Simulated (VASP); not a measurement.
Input for VASP

**INCAR**
```
SYSTEM = Be2C
PREC = Accurate
ENCUT = 520
EDIFF = 1E-6
NELM = 100
ALGO = Normal
LREAL = .FALSE.
LASPH = .TRUE.
ISMEAR = 0
SIGMA = 0.05
GGA = PE
LWAVE = .FALSE.
LCHARG = .FALSE.
ISIF = 2
```

### KPOINTS
```
Automatic mesh
0
Monkhorst-Pack
7 6 3
0 0 0
```

### POSCAR
```
Be2C
1
    0.0000000000     2.2134000000     2.2134000000
    2.2134000000     0.0000000000     2.2134000000
    2.2134000000     2.2134000000     0.0000000000
Be C
2 1
Direct
  0.2500000000   0.2500000000   0.2500000000
  0.7500000000   0.7500000000   0.7500000000
  0.0000000000   0.0000000000   0.0000000000
```

POTCAR, in this order: Be C (PBE.64 set). Program: vasp_std.

Output of the run:

standard output:
```
 POSCAR found type information on POSCAR BeC
 POSCAR found :  2 types and       3 ions
 Reading from existing POTCAR
 Reading from existing POTCAR
 LDA part: xc-table for (Slater+PW92), standard interpolation

 -----------------------------------------------------------------------------
|                                                                             |
|           W    W    AA    RRRRR   N    N  II  N    N   GGGG   !!!           |
|           W    W   A  A   R    R  NN   N  II  NN   N  G    G  !!!           |
|           W    W  A    A  R    R  N N  N  II  N N  N  G       !!!           |
|           W WW W  AAAAAA  RRRRR   N  N N  II  N  N N  G  GGG   !            |
|           WW  WW  A    A  R   R   N   NN  II  N   NN  G    G                |
|           W    W  A    A  R    R  N    N  II  N    N   GGGG   !!!           |
|                                                                             |
|     Your reciprocal lattice and k-lattice belong to different lattice       |
|     classes:                                                                |
|                                                                             |
|        The reciprocal lattice is body-centered cubic,                       |
|        whereas your k-lattice is triclinic.                                 |
|                                                                             |
|     Results are often still useful ...                                      |
|                                                                             |
 -----------------------------------------------------------------------------

 POSCAR, INCAR and KPOINTS ok, starting setup
 WAVECAR not read
 entering main loop
       N       E                     dE             d eps       ncg     rms          rms(c)
DAV:   1     0.329232684057E+01    0.32923E+01   -0.40348E+03  1024   0.914E+02
DAV:   2    -0.180402088818E+02   -0.21333E+02   -0.20052E+02  1600   0.118E+02
DAV:   3    -0.183930813977E+02   -0.35287E+00   -0.35287E+00  1192   0.167E+01
DAV:   4    -0.183949102216E+02   -0.18288E-02   -0.18288E-02  1720   0.125E+00
DAV:   5    -0.183949112811E+02   -0.10595E-05   -0.10595E-05  1232   0.188E-02    0.519E+00
DAV:   6    -0.173917340832E+02    0.10032E+01   -0.43234E+00  1104   0.114E+01    0.202E+00
DAV:   7    -0.173481474155E+02    0.43587E-01   -0.12329E-01  1648   0.289E+00    0.121E+00
DAV:   8    -0.173398628045E+02    0.82846E-02   -0.94095E-03  1024   0.138E+00    0.164E-01
DAV:   9    -0.173398879535E+02   -0.25149E-04   -0.63569E-05  1800   0.762E-02    0.127E-01
DAV:  10    -0.173399442498E+02   -0.56296E-04   -0.23360E-04  1264   0.118E-01    0.167E-02
DAV:  11    -0.173399367921E+02    0.74576E-05   -0.67589E-05  1224   0.458E-02    0.311E-03
DAV:  12    -0.173399367524E+02    0.39691E-07   -0.14251E-06   992   0.121E-02
   1 F= -.17339937E+02 E0= -.17339937E+02  d E =-.114170E-11
```

### OUTCAR
```
------------------------ aborting loop because EDIFF is reached ----------------------------------------
  FORCE on cell =-STRESS in cart. coord.  units (eV):
  Direction    XX          YY          ZZ          XY          YZ          ZX
  --------------------------------------------------------------------------------------
  Total       -1.5720691     -1.5720691     -1.5720691      0.0000000      0.0000000     -0.0000000
  in kB     -116.1375060   -116.1375060   -116.1375060      0.0000000      0.0000000     -0.0000000
  external PRESSURE =    -116.1375060 kB  Pullay stress =       0.0000000 kB
  volume of cell :       21.69
      direct lattice vectors                 reciprocal lattice vectors
     0.000000000  2.213400000  2.213400000    -0.225896810  0.225896810  0.225896810
     2.213400000  0.000000000  2.213400000     0.225896810 -0.225896810  0.225896810
     2.213400000  2.213400000  0.000000000     0.225896810  0.225896810 -0.225896810
  FREE ENERGIE OF THE ION-ELECTRON SYSTEM (eV)
  ---------------------------------------------------
  free  energy   TOTEN  =       -17.3399367524 eV

  energy  without entropy=      -17.3399367524  energy(sigma->0) =      -17.33993675
```
(Selected blocks of OUTCAR.)

Problem. Read input and log: which fault does this run have?
A) ICHARG = 11 asks for a fixed density, but there is no CHGCAR
B) POTCAR lists the elements in another order than POSCAR
C) NELM is too small, so the electronic loop ends before EDIFF is met
D) the mesh has unequal divisions along equivalent axes and breaks the lattice's symmetry

Solution. D, the mesh has unequal divisions along equivalent axes and breaks the lattice's symmetry. The run ends without an error. Against the sound run, the energy per atom (σ→0) rises by 0.020 eV/atom; the pressure rises by 0.14 GPa; the band gap rises by 0.24 eV.

To mend it, correct KPOINTS.
**KPOINTS**
```
Automatic mesh
0
Gamma
7 7 7
0 0 0
```
The mended run (PBE GGA, plane waves, VASP's PBE PAW potentials (set 64)) converges, and its OSZICAR ends with
```
   1 F= -.17401342E+02 E0= -.17401342E+02  d E =-.840121E-15
```

The compound is Be2C in the antifluorite structure. The cell was not relaxed at this level.
